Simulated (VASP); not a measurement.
Computed with PBE GGA, VASP's PBE PAW potentials (set 64) (plane waves; VASP).

VASP input:

### KPOINTS
```
Automatic mesh
0
Gamma
6 6 6
0 0 0
```

INCAR:
```
LASPH = .True.   # aspherical one-centre terms
LMAXMIX = 4   # l cut-off of mixed one-centre charges
LCHARG = .False.
PREC = Accurate
ISIF = 2
ENCUT = 600
EDIFF = 1E-7   # SCF stop (eV)
NELM = 100   # most electronic steps
SYSTEM = PbF2
ALGO = Normal   # blocked Davidson
LWAVE = .False.
LREAL = .False.   # projection in real space or not
ISMEAR = 0   # Gaussian
GGA = PE   # PBE
SIGMA = 0.05
```

File POSCAR:
```
PbF2
1
    0.0000000000     2.9970633655     3.0270339991
    2.9970633655     0.0000000000     3.0270339991
    2.9970633655     2.9970633655     0.0000000000
Pb F
1 2
Direct
  1.0000000000   0.0000000000   1.0000000000
  0.2500000000   0.2500000000   0.2500000000
  0.7500000000   0.7500000000   0.7500000000
```

POTCAR, in this order: Pb_d F (PBE.64 set). Program: vasp_std.

Output

**OSZICAR**
```
       N       E                     dE             d eps       ncg     rms          rms(c)
DAV:   1     0.317297685945E+03    0.31730E+03   -0.16093E+04  1080   0.194E+03
DAV:   2     0.146854661277E+02   -0.30261E+03   -0.29150E+03  1234   0.480E+02
DAV:   3    -0.153714558606E+02   -0.30057E+02   -0.29738E+02  1264   0.162E+02
DAV:   4    -0.163467413166E+02   -0.97529E+00   -0.97379E+00  1174   0.301E+01
DAV:   5    -0.163779223392E+02   -0.31181E-01   -0.31179E-01  1222   0.551E+00    0.808E+00
DAV:   6    -0.143719766995E+02    0.20059E+01   -0.10751E+01  1364   0.271E+01    0.281E+00
DAV:   7    -0.143608784828E+02    0.11098E-01   -0.48653E-01  1092   0.480E+00    0.159E+00
DAV:   8    -0.143544092271E+02    0.64693E-02   -0.10886E-01  1084   0.398E+00    0.493E-01
DAV:   9    -0.143521153091E+02    0.22939E-02   -0.21436E-02  1224   0.110E+00    0.106E-01
DAV:  10    -0.143533099239E+02   -0.11946E-02   -0.19663E-03  1084   0.525E-01    0.348E-02
DAV:  11    -0.143532763900E+02    0.33534E-04   -0.16123E-04  1160   0.147E-01    0.161E-02
DAV:  12    -0.143532868575E+02   -0.10467E-04   -0.81908E-05  1236   0.976E-02    0.125E-02
DAV:  13    -0.143532846422E+02    0.22153E-05   -0.31280E-05  1270   0.594E-02    0.391E-03
DAV:  14    -0.143532845129E+02    0.12927E-06   -0.20220E-06  1128   0.105E-02    0.618E-04
DAV:  15    -0.143532845453E+02   -0.32402E-07   -0.42037E-08   622   0.184E-03
   1 F= -.14353285E+02 E0= -.14353285E+02  d E =-.332454E-20
```

OUTCAR:
```
------------------------ aborting loop because EDIFF is reached ----------------------------------------
  FORCE on cell =-STRESS in cart. coord.  units (eV):
  Direction    XX          YY          ZZ          XY          YZ          ZX
  --------------------------------------------------------------------------------------
  Total       -0.1688297     -0.1688297     -0.3515886      0.0000000      0.0000000     -0.0000000
  in kB       -4.9741671     -4.9741671    -10.3587240      0.0000000      0.0000000     -0.0000000
  external PRESSURE =      -6.7690194 kB  Pullay stress =       0.0000000 kB
  volume of cell :       54.38
      direct lattice vectors                 reciprocal lattice vectors
     0.000000000  2.997063365  3.027033999    -0.166829973  0.166829973  0.165178191
     2.997063365  0.000000000  3.027033999     0.166829973 -0.166829973  0.165178191
     2.997063365  2.997063365  0.000000000     0.166829973  0.166829973 -0.165178191
 POSITION                                       TOTAL-FORCE (eV/Angst)
 -----------------------------------------------------------------------------------
      0.00000      0.00000      0.00000         0.000000      0.000000      0.000000
      1.49853      1.49853      1.51352        -0.000000     -0.000000      0.000000
      4.49560      4.49560      4.54055        -0.000000      0.000000     -0.000000
 -----------------------------------------------------------------------------------
    total drift:                                0.000000      0.000000      0.000000
  FREE ENERGIE OF THE ION-ELECTRON SYSTEM (eV)
  ---------------------------------------------------
  free  energy   TOTEN  =       -14.3532845453 eV

  energy  without entropy=      -14.3532845453  energy(sigma->0) =      -14.35328455
```
(Selected blocks of OUTCAR.)

**OUTCAR**
```
 val. band max:        1.3623429448   @ k =   0.5000   0.0000   0.0000

 cond. band min:       5.7750453634   @ k =   0.5000   0.0000   0.5000


 Fermi energy:         1.6819217372

 k-point     1 :       0.0000    0.0000    0.0000
  band No.  band energies     occupation
      1     -19.3871      2.00000
      2     -18.8406      2.00000
      3     -13.0346      2.00000
      4     -13.0280      2.00000
      5     -13.0280      2.00000
      6     -12.9923      2.00000
      7     -12.9890      2.00000
      8      -3.2713      2.00000
      9      -0.8378      2.00000
     10      -0.8378      2.00000
     11      -0.8198      2.00000
     12      -0.3902      2.00000
     13      -0.3252      2.00000
     14      -0.3252      2.00000
     15       8.0763      0.00000
     16       8.0763      0.00000
     17       8.1220      0.00000
     18      11.8906      0.00000

 k-point     2 :       0.1667   -0.0000    0.0000
  band No.  band energies     occupation
      1     -19.3414      2.00000
      2     -18.8818      2.00000
      3     -13.0246      2.00000
      4     -13.0203      2.00000
      5     -12.9913      2.00000
      6     -12.9879      2.00000
      7     -12.9849      2.00000
      8      -3.6160      2.00000
      9      -1.0058      2.00000
     10      -0.8786      2.00000
     11      -0.8751      2.00000
     12      -0.4079      2.00000
     13      -0.3709      2.00000
     14       0.2106      2.00000
     15       7.3194      0.00000
     16       8.2783      0.00000
     17       8.3008      0.00000
     18      13.2355      0.00000

 k-point     3 :       0.3333   -0.0000    0.0000
  band No.  band energies     occupation
      1     -19.2321      2.00000
      2     -18.9793      2.00000
      3     -13.0193      2.00000
      4     -13.0176      2.00000
      5     -12.9765      2.00000
      6     -12.9743      2.00000
      7     -12.8984      2.00000
      8      -4.1394      2.00000
      9      -1.2226      2.00000
...
```

Unless said otherwise, spin-orbit coupling is left out, though it shifts the bands of the heavy elements here.

The compound is PbF2 in the fluorite structure, the β form. This cell was strained or had an atom moved on purpose.
